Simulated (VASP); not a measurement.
Output of a VASP run:

### OSZICAR
```
       N       E                     dE             d eps       ncg     rms          rms(c)
DAV:   1     0.169717648676E+03    0.16972E+03   -0.10414E+04  2704   0.147E+03
DAV:   2    -0.142058279084E+02   -0.18392E+03   -0.17757E+03  3150   0.507E+02
DAV:   3    -0.239564960897E+02   -0.97507E+01   -0.93601E+01  3775   0.993E+01
DAV:   4    -0.244774456272E+02   -0.52095E+00   -0.51991E+00  4131   0.231E+01
DAV:   5    -0.244945846961E+02   -0.17139E-01   -0.17121E-01  3916   0.318E+00    0.137E+01
DAV:   6    -0.214349496267E+02    0.30596E+01   -0.13295E+01  4353   0.376E+01    0.486E+00
DAV:   7    -0.213447798645E+02    0.90170E-01   -0.56291E-01  3601   0.870E+00    0.311E+00
DAV:   8    -0.213316083518E+02    0.13172E-01   -0.16294E-01  3750   0.407E+00    0.771E-01
DAV:   9    -0.213285667734E+02    0.30416E-02   -0.36964E-02  3568   0.176E+00    0.470E-01
DAV:  10    -0.213282837396E+02    0.28303E-03   -0.35957E-03  3923   0.777E-01    0.972E-02
DAV:  11    -0.213282400470E+02    0.43693E-04   -0.37016E-04  3556   0.211E-01    0.322E-02
DAV:  12    -0.213282402843E+02   -0.23736E-06   -0.14614E-05  3802   0.527E-02    0.571E-03
DAV:  13    -0.213282402265E+02    0.57835E-07   -0.71745E-07  4015   0.757E-03
   1 F= -.21328240E+02 E0= -.21327998E+02  d E =-.726047E-03
```

### OUTCAR
```
------------------------ aborting loop because EDIFF is reached ----------------------------------------
  FORCE on cell =-STRESS in cart. coord.  units (eV):
  Direction    XX          YY          ZZ          XY          YZ          ZX
  --------------------------------------------------------------------------------------
  Total        2.9212957      2.9212957      2.9212957      0.0000000      0.0000000      0.0000000
  in kB      238.6196496    238.6196496    238.6196496      0.0000000      0.0000000      0.0000000
  external PRESSURE =     238.6196496 kB  Pullay stress =       0.0000000 kB
  volume of cell :       19.61
      direct lattice vectors                 reciprocal lattice vectors
     0.000000000  2.140506919  2.140506919    -0.233589528  0.233589528  0.233589528
     2.140506919  0.000000000  2.140506919     0.233589528 -0.233589528  0.233589528
     2.140506919  2.140506919  0.000000000     0.233589528  0.233589528 -0.233589528
  FREE ENERGIE OF THE ION-ELECTRON SYSTEM (eV)
  ---------------------------------------------------
  free  energy   TOTEN  =       -21.3282402265 eV

  energy  without entropy=      -21.3275141795  energy(sigma->0) =      -21.32799821
```
(Selected blocks of OUTCAR.)

**POSCAR**
```
NbN
1
    0.0000000000     2.1405069194     2.1405069194
    2.1405069194     0.0000000000     2.1405069194
    2.1405069194     2.1405069194     0.0000000000
Nb N
1 1
Direct
  0.0000000000   0.0000000000   0.0000000000
  0.5000000000   0.5000000000   0.5000000000
```

### Question
Reconstruct the remaining input files.

### Answer
One answer among several that fit: the input of the run itself, AM05 GGA, plane waves, VASP's PBE PAW potentials (set 64).

File KPOINTS:
```
Automatic
0
Gamma
14 14 14
```

**INCAR**
```
! general
SYSTEM  = NbN
PREC    = Accurate
ENCUT   = 520
LREAL   = .False.
LASPH   = .True.   ! aspherical one-centre terms

! electronic loop
EDIFF   = 1E-7
NELM    = 100   ! most electronic steps
ALGO    = Normal   ! blocked Davidson
LMAXMIX = 4

! smearing
ISMEAR  = 1
SIGMA   = 0.1

! functional
GGA     = AM   ! AM05

! ions
ISIF    = 2   ! forces and stress, cell fixed

! output
LWAVE   = .False.
LCHARG  = .False.
```

POTCAR, in this order: Nb_sv N (PBE.64 set). Program: vasp_std.

The compound is NbN in the rock salt structure, the cubic δ form, which competes with hexagonal ones. This cell is one point of a volume scan, at 0.94 of the reference volume. VASP warned that the highest band is occupied, so more bands are needed.
